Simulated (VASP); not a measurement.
Level of theory: revPBE GGA, VASP's PBE PAW potentials (set 64) (plane waves; VASP).

Input for VASP

File POSCAR:
```
Ir
1
    0.0000000000     1.9482140000     1.8797850000
    1.9601750000     0.0000000000     1.8797850000
    1.9601750000     1.9482140000     0.0000000000
Ir
1
Direct
  0.0000000000   0.0000000000   0.0000000000
```

File KPOINTS:
```
Automatic mesh
0
G
15 15 15
0 0 0
```

**INCAR**
```
ALGO = Normal
EDIFF = 1E-6
ENCUT = 400
GGA = RE
ISIF = 2
ISMEAR = 1
LASPH = .True.
LCHARG = .False.
LMAXMIX = 6
LREAL = .False.
LWAVE = .False.
NELM = 100
PREC = Accurate
SIGMA = 0.1
SYSTEM = Ir
```

POTCAR, in this order: Ir (PBE.64 set). Program: vasp_std.

What VASP printed:

File OSZICAR:
```
       N       E                     dE             d eps       ncg     rms          rms(c)
DAV:   1     0.317819382266E+02    0.31782E+02   -0.38539E+03  9040   0.815E+02
DAV:   2    -0.834408859240E+01   -0.40126E+02   -0.37739E+02  8272   0.180E+02
DAV:   3    -0.882976116732E+01   -0.48567E+00   -0.48503E+00 12144   0.266E+01
DAV:   4    -0.883239682261E+01   -0.26357E-02   -0.26345E-02 10528   0.139E+00
DAV:   5    -0.883241246345E+01   -0.15641E-04   -0.15640E-04 12160   0.663E-02    0.144E+01
DAV:   6    -0.839172554884E+01    0.44069E+00   -0.92511E-01  9768   0.134E+01    0.605E+00
DAV:   7    -0.830710538793E+01    0.84620E-01   -0.31234E-01 10928   0.725E+00    0.156E+00
DAV:   8    -0.830202177224E+01    0.50836E-02   -0.21840E-03  9104   0.730E-01    0.566E-01
DAV:   9    -0.830112566815E+01    0.89610E-03   -0.83518E-04 10888   0.465E-01    0.132E-02
DAV:  10    -0.830113311833E+01   -0.74502E-05   -0.43270E-06 11024   0.203E-02    0.700E-03
DAV:  11    -0.830113311774E+01    0.59572E-09   -0.12775E-07  6880   0.461E-03
   1 F= -.83011331E+01 E0= -.83010574E+01  d E =-.227149E-03
```

OUTCAR:
```
------------------------ aborting loop because EDIFF is reached ----------------------------------------
  FORCE on cell =-STRESS in cart. coord.  units (eV):
  Direction    XX          YY          ZZ          XY          YZ          ZX
  --------------------------------------------------------------------------------------
  Total        0.1247535      0.3382869      1.4569243      0.0000000     -0.0000000      0.0000000
  in kB       13.9217437     37.7507988    162.5840353      0.0000000     -0.0000000      0.0000000
  external PRESSURE =      71.4188593 kB  Pullay stress =       0.0000000 kB
  volume of cell :       14.36
      direct lattice vectors                 reciprocal lattice vectors
     0.000000000  1.948214000  1.879785000    -0.255079266  0.256645317  0.265987866
     1.960175000  0.000000000  1.879785000     0.255079266 -0.256645317  0.265987866
     1.960175000  1.948214000  0.000000000     0.255079266  0.256645317 -0.265987866
 POSITION                                       TOTAL-FORCE (eV/Angst)
 -----------------------------------------------------------------------------------
      0.00000      0.00000      0.00000         0.000000      0.000000      0.000000
 -----------------------------------------------------------------------------------
    total drift:                                0.000000     -0.000000     -0.000000
  FREE ENERGIE OF THE ION-ELECTRON SYSTEM (eV)
  ---------------------------------------------------
  free  energy   TOTEN  =        -8.3011331177 eV

  energy  without entropy=       -8.3009059690  energy(sigma->0) =       -8.30105740
```
(Selected blocks of OUTCAR.)

### OUTCAR
```
 val. band max:       10.2544292099   @ k =  -0.3333   0.3333   0.3333

 cond. band min:      10.2595467056   @ k =   0.2667  -0.3333   0.0667


 Fermi energy:        10.2584078839

 k-point     1 :       0.0000    0.0000    0.0000
  band No.  band energies     occupation
      1      -0.7386      2.00000
      2       6.2194      2.00000
      3       6.3016      2.00000
      4       6.7416      2.00000
      5       8.6954      2.00000
      6       9.3379      2.00000
      7      24.5645      0.00000
      8      29.5563      0.00000

 k-point     2 :       0.0667   -0.0000   -0.0000
  band No.  band energies     occupation
      1      -0.5442      2.00000
      2       6.2064      2.00000
      3       6.3537      2.00000
      4       6.7654      2.00000
      5       8.6559      2.00000
      6       9.2732      2.00000
      7      24.8963      0.00000
      8      28.9469      0.00000

 k-point     3 :       0.1333   -0.0000   -0.0000
  band No.  band energies     occupation
      1       0.0099      2.00000
      2       6.0374      2.00000
      3       6.5340      2.00000
      4       6.9083      2.00000
      5       8.6102      2.00000
      6       9.1393      2.00000
      7      25.7596      0.00000
      8      27.2502      0.00000

 k-point     4 :       0.2000    0.0000   -0.0000
  band No.  band energies     occupation
      1       0.8161      2.00000
      2       5.8585      2.00000
      3       6.6527      2.00000
      4       7.0751      2.00000
      5       8.7660      2.00000
      6       9.1173      2.00000
      7      25.3497      0.00000
      8      26.7525      0.00000

 k-point     5 :       0.2667   -0.0000   -0.0000
  band No.  band energies     occupation
      1       1.6305      2.00000
      2       5.9976      2.00000
      3       6.5656      2.00000
      4       7.0647      2.00000
      5       9.2733      2.00000
      6       9.4077      2.00000
      7      23.4692      0.00000
...
```

Unless said otherwise, spin-orbit coupling is left out, though it shifts the bands of the heavy elements here.

The crystal is fcc Ir with its cell strained to face-centred orthorhombic (Fmmm), hence the unequal stresses along the three axes. The cell was not relaxed at this level. The run is one of a series of settings (GGA = RE against the base run), some of them coarse on purpose.
